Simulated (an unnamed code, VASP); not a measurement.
## SrAuO2 in two plane-wave programs

Aim: how closely do two programs agree when they are given the same cell, functional and k mesh? The cell is generated by rule, not measured, and may not be a known phase. The cell is taken from a series of runs on this material, whose earlier steps may have relaxed, scaled, displaced or heated it; both programs get it as it stands.

Calculated with the unnamed code; plane waves, with VASP 6.6.1 beside it; LDA.

The structure was built from a prototype and need not be the compound's stable phase.

### Step 1. The starting structure

It takes space group P4/mmm (No. 123, tetragonal). The conventional cell has a = 4.460 Å, b = 4.460 Å, c = 3.350 Å, α = 90.00°, β = 90.00°, γ = 90.00°. Nearest to Sr lie 8 O at 2.79 Å. Nearest to Au lie 4 O at 2.23 Å. Nearest to O lie 2 Au at 2.23 Å and 4 Sr at 2.79 Å. Farther neighbours and most contacts between anions are not listed.

### Step 2. The unnamed code: relaxation of cell and atoms, LDA

The unnamed code runs on its default PAW (the set named soft_2) files.

The relaxed volume is the usual yardstick between codes: in a stiff, nearly cubic crystal its relative difference is about their pressure difference at one cell divided by the bulk modulus.

input.yaml reads:

```yaml
crystal:
  lattice:
    - [4.46, 0.0, 0.0]
    - [0.0, 4.46, 0.0]
    - [0.0, 0.0, 3.35]
  atoms:
    - { symbol: Sr, position: [0.5, 0.5, 0.5] }
    - { symbol: Au, position: [0.0, 0.0, 0.0] }
    - { symbol: O, position: [0.5, 0.0, 0.0] }
    - { symbol: O, position: [0.0, 0.5, 0.0] }
kpoints:
  mp_grid: { grid: [6, 6, 6] }
hamiltonian:
  xc: lda
scf:
  occupations: { method: fermi_dirac, width: 0.02 }
relax:
  f_tol: 0.01
  max_steps: 80
  cell: {}
```

Started as:

```bash
$ dft run input.yaml --threads 4 --pin off --max-ram 9216MiB --backend cpu --events-out ev --progress --plain --runs-dir out
```

Numbers of over 12 decimals in the logs are rounded to 6 here.

Output:

```text
Engine: dft, aarch64-unknown-linux-gnu
Pseudopotentials: kind: paw
Pseudopotential: Sr, paw, valence charge 10, recommended cutoff 420 eV (normal), Sr.paw
Pseudopotential: Au, paw, valence charge 19, recommended cutoff 420 eV (normal), Au.paw
Pseudopotential: O, paw, valence charge 6, recommended cutoff 420 eV (normal), O.paw
Functional definition: SPW92
  exchange = slater_x
  correlation = pw_c
Crystal: 4 atoms, lattice volume = 66.637 Å³
Basis set: ecut = 420 eV, 1315 PW (Γ)
Bands: 25, of which v1, the nominal top of the filled ones, is band 21 counted from 1 (20 counted from 0)
Symmetry: 16 space group operations
Space group: P4/mmm (ITA 123), of the structure as read, at distance tolerance 4.1e-5 Å
k-points: 40 of 216
Non-local potential: Sr, projectors of the file, l = 0: 3, l = 1: 2, l = 2: 2
Non-local potential: Au, projectors of the file, l = 0: 3, l = 1: 2, l = 2: 2, l = 3: 1
Non-local potential: O, projectors of the file, l = 0: 2, l = 1: 2, l = 2: 1
PAW form: soft (Blöchl's): semilocal exchange-correlation on the pseudo side does not see the compensation charge
PAW frozen core: Sr, regenerated for the run's functional, and the local potential with it (the file was generated under x = pbe(κ = 0.804, μ = 0.219515), c = pbe(β = 0.066725))
PAW frozen core: Au, regenerated for the run's functional, and the local potential with it (the file was generated under x = pbe(κ = 0.804, μ = 0.219515), c = pbe(β = 0.066725))
PAW frozen core: O, regenerated for the run's functional, and the local potential with it (the file was generated under x = pbe(κ = 0.804, μ = 0.219515), c = pbe(β = 0.066725))
PAW one-centre angular grid: Sr, 110 points (default); XC on 64 Gauss nodes
PAW one-centre angular grid: Au, 590 points (default); XC on 64 Gauss nodes
PAW one-centre angular grid: O, 110 points (default); XC on 64 Gauss nodes
Initial density: superposition of atomic densities (neutral atoms: chi_scale 0, normalization atom), corrected by the library's trained network
Initial wavefunctions: pseudopotential atomic-orbital guess
Functional: x = slater, c = lda
SCF iter   1: F=—  HF=-17420.040166 eV  |F-HF|=—  |Δ(HF+E_count)|=         —  Δρ=1.44e-2  dr2=1.35e-1  ethr=1.77e-3  ⟨swp⟩=7.4  Hψ=5028  notcnv=0
preconditioner: auto → Kerker (q_TF=auto, 2.516 Å⁻¹)  [metal: Δε(μ)=0.040 eV  Ē_g=11.701 eV  σ=0.020 eV  W_gap=0.45  n_scr=18 (ndim 8)  ℏωp=25.3 eV  f_vac=0.000  D(μ)=2.49/eV (n_scr^D=18)]
SCF iter   2: F=—  HF=-17420.014971 eV  |F-HF|=—  |Δ(HF+E_count)|=   2.52e-2  Δρ=6.10e-3  dr2=3.09e-2  ethr=3.30e-4  ⟨swp⟩=2.1  Hψ=1641  notcnv=0  defer=7
SCF iter   3: F=—  HF=-17420.007550 eV  |F-HF|=—  |Δ(HF+E_count)|=   7.42e-3  Δρ=1.49e-3  dr2=1.56e-3  ethr=7.53e-5  ⟨swp⟩=2.2  Hψ=1547  notcnv=0  defer=11
SCF iter   4: F=—  HF=-17420.007163 eV  |F-HF|=—  |Δ(HF+E_count)|=   3.87e-4  Δρ=5.29e-4  dr2=3.54e-4  ethr=3.81e-6  ⟨swp⟩=2.0  Hψ=1470  notcnv=0  defer=12
SCF iter   5: F=—  HF=-17420.007072 eV  |F-HF|=—  |Δ(HF+E_count)|=   9.17e-5  Δρ=2.23e-4  dr2=4.30e-5  ethr=8.62e-7  ⟨swp⟩=2.0  Hψ=1415  notcnv=0  defer=12
SCF iter   6: F=—  HF=-17420.007058 eV  |F-HF|=—  |Δ(HF+E_count)|=   1.31e-5  Δρ=5.56e-5  dr2=6.41e-6  ethr=1.05e-7  ⟨swp⟩=2.1  Hψ=1420  notcnv=0  defer=12
SCF iter   7: F=—  HF=-17420.007056 eV  |F-HF|=—  |Δ(HF+E_count)|=   2.09e-6  Δρ=3.67e-5  dr2=1.50e-6  ethr=1.56e-8  ⟨swp⟩=2.7  Hψ=1605  notcnv=0  defer=12
SCF iter   8: F=-17420.007056 eV  HF=-17420.007056 eV  |F-HF|=2.92e-8  |Δ(HF+E_count)|=   5.59e-7  Δρ=6.98e-6  dr2=6.40e-8  ethr=2.44e-10  ⟨swp⟩=4.0  Hψ=4720  notcnv=0
SCF 1 converged in 8 iterations: F = -17420.007056 eV  dr2 = 6.40e-8
  greatest PAW one-centre occupation: 1.003 electrons in one spin orbital (limit 2), on the Au atom at site 1 (counted from 0), in its partial waves of l = 0
relax step   1: F+E_penalty+E_count = -17420.00705573 eV  Δ(F+E_penalty+E_count) = +0.000e0 eV  max|allowed force component| = 1.457e-29 eV/Å  Δτ_max = 0.0000 Å  P = -16.853 GPa  Ω = 66.637 Å³  (8 SCF iters, dr2 threshold 1.00e-7 eV, accepted)
[...]
relax step   5: F+E_penalty+E_count = -17420.76894103 eV  Δ(F+E_penalty+E_count) = -7.192e-5 eV  max|allowed force component| = 3.032e-30 eV/Å  Δτ_max = 0.0000 Å  P = -0.002 GPa  Ω = 57.263 Å³  energy of the carried Pulay correction = +3.109e-2 eV  (4 SCF iters, dr2 threshold 6.36e-8 eV, accepted)
[...]
relax step   6: F+E_penalty+E_count = -17420.75347090 eV  Δ(F+E_penalty+E_count) = +1.547e-2 eV  max|allowed force component| = 2.459e-30 eV/Å  Δτ_max = 0.0000 Å  P = -0.456 GPa  Ω = 57.263 Å³  stress off target by 4.91e-1 GPa  SCF on the basis re-selected at this cell (its energy is not comparable with the rows above)  (8 SCF iters)
[...]
relax step   7: F+E_penalty+E_count = -17420.75461215 eV  Δ(F+E_penalty+E_count) = -1.141e-3 eV  max|allowed force component| = 1.055e-29 eV/Å  Δτ_max = 0.0000 Å  P = +0.017 GPa  Ω = 57.040 Å³  energy of the carried Pulay correction = +8.486e-4 eV  (5 SCF iters, dr2 threshold 4.00e-7 eV, accepted)
[...]
relax step   8: F+E_penalty+E_count = -17420.75380020 eV  Δ(F+E_penalty+E_count) = +8.120e-4 eV  max|allowed force component| = 3.685e-30 eV/Å  Δτ_max = 0.0000 Å  P = +0.003 GPa  Ω = 57.040 Å³  stress off target by 1.75e-2 GPa  SCF on the basis re-selected at this cell (its energy is not comparable with the rows above)  (7 SCF iters)
basis re-selected at this cell: Δ(F+E_penalty+E_count) = +8.120e-4 eV, ΔP = -0.014 GPa vs the last step (what re-selecting the basis moved, of the pressure what is left beyond the Pulay correction that the steps carried, after the strain that the cell walked since its last selection, with what the two solves' SCF thresholds leave and, on support functions, any second-order correction that the steps lacked; it is no m [...]
SCF converged after 7 iterations
Free energy (F): -17420.753800 eV
Harris-Foulkes:  -17420.753800 eV  (|F-HF|=3.64e-12)
Internal energy: -17420.751095 eV  (E = F + TS)
E sigma→0 (E₀):  -17420.752447 eV
Entropy (-TS):   -0.002706 eV (-0.676 meV/atom)
Fermi energy:    12.791383 eV
--- Per-component energies (eV) ---
  E_band       = -358.718385
  E_kinetic    = 1199.680840
  E_local      = -3540.906877  (includes V_loc(G=0)·N_el)
  E_nonlocal   = 388.108071
  E_hartree    = 1350.843545
  E_xc         = -544.345803
  E_vxc        = -624.664077  (∫ρ·V_xc dr)
  E_paw        = -12313.797628  (= ΣΔE_a)
  E_vpaw       = -482.629801  (= ΣTr[D̂ρ^β])
  E_aug_tail   = 0.006374  (compensation charges beyond the density's cutoff)
  E_ewald      = -3961.350313
  E_core_change = 1.010696  (= ΣΔE_core)
  E_smearing   = -0.002706  (= −TS)
  E_closure    = 0.000000  (closes the sum)
  Σ components = -17420.753800   (vs F -17420.753800, Δ=0.00e0)
--- Forces (eV/Å), atoms counted from 1 ---
  atom   1  Sr     0.00000000    -0.00000000     0.00000000
  atom   2  Au    -0.00000000     0.00000000     0.00000000
  atom   3  O      0.00000000    -0.00000000     0.00000000
  atom   4  O      0.00000000    -0.00000000     0.00000000
  max |Σ_I F_I| component: 4.19e-30 eV/Å
--- Stress (GPa, compression-positive) ---
        0.013238       0.000000       0.000000
        0.000000       0.013238       0.000000
        0.000000       0.000000      -0.017544
  P = ⅓ Tr σ = 0.0030 GPa (0.030 kbar)
--- Relaxed structure (6 steps of the walk, 6 accepted, 2 SCFs on fresh bases) ---
  F+E_penalty+E_count = -17420.75380020 eV   max|allowed force component| = 3.685e-30 eV/Å   (the final SCF, on the basis selected at the relaxed cell)
  cell:  # Å, volume = 57.0403 Å³
    - [4.157863, 0, 0]
    - [0, 4.157863, 0]
    - [0, 0, 3.299451]
  atoms:
    - { symbol: Sr, position: [0.5, 0.5, 0.5] }
    - { symbol: Au, position: [0, 0, 0] }
    - { symbol: O, position: [0.5, 0, 0] }
    - { symbol: O, position: [0, 0.5, 0] }
```

The job ended after 6.7 s (4 threads of Arm Neoverse V2, shared host; peak memory 0.39 GiB).

### Step 3. VASP: relaxation of cell and atoms, LDA

The same cell, functional (in two slightly different forms), mesh and smearing now go to VASP, with its own data sets.

Lines of VASP's logs that name or quote its potential files are left out.

INCAR reads:

```
SYSTEM = SrAuO2
ALGO = Normal
EDIFF = 1E-6
EDIFFG = -0.01
ENCUT = 600
GGA = CA
IBRION = 2
ISIF = 3
ISMEAR = -1
LASPH = .TRUE.
LCHARG = .FALSE.
LREAL = .FALSE.
LWAVE = .FALSE.
NELM = 60
NSW = 100
PREC = Accurate
SIGMA = 0.02
```

POSCAR reads:

```
SrAuO2
1.0
    4.4600000000      0.0000000000      0.0000000000
    0.0000000000      4.4600000000      0.0000000000
    0.0000000000      0.0000000000      3.3500000000
Sr Au O
1 1 2
Direct
    0.5000000000      0.5000000000      0.5000000000
    0.0000000000      0.0000000000      0.0000000000
    0.5000000000      0.0000000000      0.0000000000
    0.0000000000      0.5000000000      0.0000000000
```

KPOINTS reads:

```
k-points
0
G
  6 6 6
  0 0 0
```

The projector-augmented-wave data sets are Sr_sv, Au and O (LDA family, release 64).

Started as:

```bash
$ mpirun -np 1 vasp_std > vasp.out
```

Output:

```text
[banner, memory and clock lines left out]
POSCAR found type information on POSCAR SrAuO
 POSCAR found :  3 types and       4 ions
 LDA part: xc-table for (Slater(with rela. corr.)+CA(PZ))
 , standard interpolation
 POSCAR, INCAR and KPOINTS ok, starting setup
 FFT: planning ... GRIDC
 FFT: planning ... GRID_SOFT
 FFT: planning ... GRID
 WAVECAR not read
 entering main loop
N       E                     dE             d eps       ncg     rms          rms(c)
DAV:   1     0.231317637411E+03    0.23132E+03   -0.18391E+04  1616   0.172E+03
DAV:   2    -0.114871440940E+02   -0.24280E+03   -0.23259E+03  1872   0.363E+02
DAV:   3    -0.275919846474E+02   -0.16105E+02   -0.15895E+02  2460   0.900E+01
DAV:   4    -0.280040632223E+02   -0.41208E+00   -0.41104E+00  2176   0.124E+01
DAV:   5    -0.280139359285E+02   -0.98727E-02   -0.98714E-02  2168   0.155E+00    0.193E+01
DAV:   6    -0.239615005195E+02    0.40524E+01   -0.32964E+01  1744   0.437E+01    0.198E+01
DAV:   7    -0.232120618782E+02    0.74944E+00   -0.35433E+00  1708   0.176E+01    0.914E+00
DAV:   8    -0.231268680358E+02    0.85194E-01   -0.73716E-01  1928   0.643E+00    0.199E+00
DAV:   9    -0.231132346050E+02    0.13633E-01   -0.55498E-02  2196   0.191E+00    0.598E-01
DAV:  10    -0.231135590650E+02   -0.32446E-03   -0.36382E-03  1920   0.501E-01    0.228E-01
DAV:  11    -0.231135350850E+02    0.23980E-04   -0.42094E-04  2212   0.164E-01    0.351E-02
DAV:  12    -0.231135361746E+02   -0.10896E-05   -0.22232E-05  2136   0.304E-02    0.126E-02
DAV:  13    -0.231135358268E+02    0.34776E-06   -0.31437E-06  1748   0.146E-02
   1 F= -.23113536E+02 E0= -.23111933E+02  d E =-.231135E+02
[...]
2 F= -.23307603E+02 E0= -.23306361E+02  d E =-.194067E+00
[...]
3 F= -.23833221E+02 E0= -.23831872E+02  d E =-.719686E+00
       N       E                     dE             d eps       ncg     rms          rms(c)
DAV:   1    -0.238359286684E+02   -0.27071E-02   -0.59881E-02  1688   0.223E+00    0.398E-01
DAV:   2    -0.238338978412E+02    0.20308E-02   -0.62440E-03  1736   0.676E-01    0.192E-01
DAV:   3    -0.238336547236E+02    0.24312E-03   -0.43604E-04  1836   0.211E-01    0.137E-01
DAV:   4    -0.238336163400E+02    0.38384E-04   -0.18596E-04  2588   0.862E-02    0.640E-02
DAV:   5    -0.238336205401E+02   -0.42001E-05   -0.13410E-05  2488   0.283E-02    0.327E-02
DAV:   6    -0.238336220436E+02   -0.15035E-05   -0.34092E-06  2100   0.126E-02    0.383E-03
DAV:   7    -0.238336220653E+02   -0.21725E-07   -0.31297E-07   916   0.471E-03
   4 F= -.23833622E+02 E0= -.23832280E+02  d E =-.720086E+00
[... lines that VASP prints between these steps are left out, but for these:]
 ZBRENT: interpolating
 reached required accuracy - stopping structural energy minimisation
```

(Continued in part 2 of 2.)

[Lines on the potential files, build, host, timing and source positions are cut from VASP's logs without a mark.]

[Logs are printed without paths, hosts, clocks, repeated set-up lines and the standing remarks that a program may print on its own settings, such as how far it seeks lower states.]

[Hosts, paths, dates, database ids (printed as entryN), source tags and the programs' standing remarks are cut or masked in the printed files.]

[VASP runs that did not converge can be left out without a line of their own.]
